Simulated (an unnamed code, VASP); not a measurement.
**Two plane-wave programs on HOsPt3**

```
H Os Pt
1.0
     4.81886    0.00000    0.00000
     0.00000    4.81886    0.00000
     0.00000    0.00000    4.81886
H Os Pt
1 1 3
Direct
  0.00000 0.00000 0.00000
  0.50000 0.50000 0.50000
  0.50000 0.50000 0.00000
  0.00000 0.50000 0.50000
  0.50000 0.00000 0.50000
```

Change from the starting cell: species swapped into the NaWO3 type (Pm-3m, No. 221).

Alike in both runs: task relaxation of cell and atoms; functional PBE; k mesh 8 × 8 × 8; occupations gaussian, width 0.1 eV; no spin polarisation.

|  | VASP | unnamed code |
| --- | --- | --- |
| version | VASP 6.6.1 | unnamed code |
| potentials or method | VASP PAW PBE potentials, release 64 (H, Os, Pt) | scalar-relativistic, plane waves, PAW |
| plane-wave cutoff (eV) | 600 | 420 |
| valence electrons in the cell | 39 | 71 |

The unnamed code gave:

```
gap on the k mesh at the Fermi level, each at its own relaxed structure (eV) : none
relaxed volume (Å³/atom)                                                     : 22.45
relaxed cell length with the largest relative difference (Å)                 : 4.824
```

Problem. What did VASP give for the same quantities?

Solution. gap on the k mesh at the Fermi level, each at its own relaxed structure (eV): none; relaxed volume (Å³/atom): 22.38; relaxed cell length with the largest relative difference (Å): 4.819.

A gap of «none» marks a metal or a gap that the smearing closes. The two sets of potentials don't hold the same shells in valence.

Caveats: the relaxation stopped at its first step, so nothing moved. The runs have no spin-orbit coupling, so splittings on Os, Pt are missing.

Cost of the runs:

|  | VASP | unnamed code |
| --- | --- | --- |
| wall time | not given | 36 s |
| run on | 1 core | 1 thread |
| processor | Intel Xeon Platinum 8488C (Sapphire Rapids) | Intel Xeon Platinum 8259CL (Skylake/Cascade Lake) |
| launch command | `mpirun -np 1 vasp_std > vasp.out` | `dft run input.yaml --threads 1 --pin off --max-ram 2048MiB --backend cpu --events-out ev --progress --plain --runs-dir out` |

Each run was timed once on a shared host, so it is rough. The unnamed code's time covers its whole relaxation, of 4 steps. The unnamed code was a development build.
